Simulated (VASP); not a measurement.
Given:

```xyz
2
Lattice="0.0000 2.2389 2.2389 2.2389 0.0000 2.2389 2.2389 2.2389 0.0000" Properties=species:S:1:pos:R:3 pbc="T T T"
Nb     0.0000     0.0000     0.0000
N      2.2389     2.2389     2.2389
```

All values below come from PBE GGA, VASP's PBE PAW potentials (set 64) (plane waves; VASP 6.6.1). Settings: 520 eV cut-off, 13×13×13 Γ-centred mesh, first-order Methfessel-Paxton smearing of 0.10 eV, potentials Nb_sv N.

### Question
Give the stress tensor in GPa (positive for a compressed cell).

### Answer

```
-11.40    0.00    0.00
  0.00  -11.40    0.00
  0.00    0.00  -11.40
```
The pressure is its mean diagonal, -11.40 GPa.

The compound is NbN in the rock salt structure, the cubic δ form, which competes with hexagonal ones. The cell was not relaxed at this level. VASP warned that the highest band is occupied, so more bands are needed.
